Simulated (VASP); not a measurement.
A VASP calculation is set up with these files.

### POSCAR
```
Ge
1
    0.0000000000     2.8855800000     2.8855800000
    2.8855800000     0.0000000000     2.8855800000
    2.8855800000     2.8855800000     0.0000000000
Ge
2
Direct
 -0.0121292773   0.0121292773   0.0294568163
  0.2500000000   0.2500000000   0.2500000000
```

**INCAR**
```
SYSTEM = Ge
PREC = Accurate
ENCUT = 400
EDIFF = 1E-6
NELM = 100
ALGO = Normal
LREAL = .FALSE.
LASPH = .TRUE.
ISMEAR = 0
SIGMA = 0.05
GGA = PE
LMAXMIX = 4
LWAVE = .FALSE.
LCHARG = .FALSE.
ISIF = 2
IBRION = 2
NSW = 0
EDIFFG = -0.01
```

**KPOINTS**
```
Automatic mesh
0
Gamma
6 6 6
0 0 0
```

POTCAR, in this order: Ge_d (PBE.64 set). Program: vasp_std.

The resulting files:

**standard output**
```
 POSCAR found type information on POSCAR Ge
 POSCAR found :  1 types and       2 ions
 Reading from existing POTCAR
 Reading from existing POTCAR
 LDA part: xc-table for (Slater+PW92), standard interpolation
 POSCAR, INCAR and KPOINTS ok, starting setup
 WAVECAR not read
 entering main loop
       N       E                     dE             d eps       ncg     rms          rms(c)
DAV:   1     0.150942571268E+03    0.15094E+03   -0.13377E+04  4092   0.367E+03
DAV:   2     0.104251904399E+02   -0.14052E+03   -0.13824E+03  4034   0.485E+02
DAV:   3    -0.839917021627E+01   -0.18824E+02   -0.18680E+02  4400   0.139E+02
DAV:   4    -0.897505112341E+01   -0.57588E+00   -0.57463E+00  4592   0.283E+01
DAV:   5    -0.898482993457E+01   -0.97788E-02   -0.97772E-02  4564   0.379E+00    0.299E+00
DAV:   6    -0.893808134492E+01    0.46749E-01   -0.20151E-02  4356   0.179E+00    0.179E+00
DAV:   7    -0.891085978065E+01    0.27222E-01   -0.52198E-02  4108   0.252E+00    0.155E-01
DAV:   8    -0.891270501083E+01   -0.18452E-02   -0.79026E-03  4804   0.148E+00    0.651E-02
DAV:   9    -0.891266245317E+01    0.42558E-04   -0.27203E-04  5220   0.315E-01    0.244E-02
DAV:  10    -0.891269219003E+01   -0.29737E-04   -0.17665E-04  4514   0.220E-01    0.510E-03
DAV:  11    -0.891269389062E+01   -0.17006E-05   -0.14663E-05  4906   0.620E-02    0.271E-03
DAV:  12    -0.891269438134E+01   -0.49071E-06   -0.86160E-07  3308   0.119E-02
   1 F= -.89126944E+01 E0= -.89123367E+01  d E =-.715435E-03
```

File OUTCAR:
```
------------------------ aborting loop because EDIFF is reached ----------------------------------------
  FORCE on cell =-STRESS in cart. coord.  units (eV):
  Direction    XX          YY          ZZ          XY          YZ          ZX
  --------------------------------------------------------------------------------------
  Total       -0.0492896      0.0379489      0.0791976      0.0799306      0.9416887      0.3683242
  in kB       -1.6433740      1.2652609      2.6405447      2.6649820     31.3970330     12.2803702
  external PRESSURE =       0.7541439 kB  Pullay stress =       0.0000000 kB
  volume of cell :       48.05
      direct lattice vectors                 reciprocal lattice vectors
     0.000000000  2.885580000  2.885580000    -0.173275390  0.173275390  0.173275390
     2.885580000  0.000000000  2.885580000     0.173275390 -0.173275390  0.173275390
     2.885580000  2.885580000  0.000000000     0.173275390  0.173275390 -0.173275390
 POSITION                                       TOTAL-FORCE (eV/Angst)
 -----------------------------------------------------------------------------------
      0.12000      2.93558      2.88558        -1.134530     -0.491334     -0.143804
      1.44279      1.44279      1.44279         1.134530      0.491334      0.143804
 -----------------------------------------------------------------------------------
    total drift:                                0.000238     -0.000018     -0.000010
  FREE ENERGIE OF THE ION-ELECTRON SYSTEM (eV)
  ---------------------------------------------------
  free  energy   TOTEN  =        -8.9126943813 eV

  energy  without entropy=       -8.9119789462  energy(sigma->0) =       -8.91233666
```
(Selected blocks of OUTCAR.)

**Question.** Read input and log: which fault does this run have?
(A) NSW = 0, so the ions never move
(B) the lattice vectors carry noise near SYMPREC
(C) the mesh has unequal divisions along equivalent axes and breaks the lattice's symmetry
(D) a metal was run with a tiny SIGMA on a coarse mesh

**Answer.** A, NSW = 0, so the ions never move. The run ends without an error. Against the sound run, the energy per atom (σ→0) rises by 0.040 eV/atom; the pressure rises by 0.61 GPa; the largest force increases by 1.241 eV/Å.

To mend it, set NSW = 40.

The mended run (PBE GGA, plane waves, VASP's PBE PAW potentials (set 64)) converges, and its OSZICAR ends with
```
   8 F= -.89931249E+01 E0= -.89927397E+01  d E =-.107437E-04
```

The compound is Ge in the diamond structure. The cell was not relaxed at this level, atoms are displaced from their ideal sites.
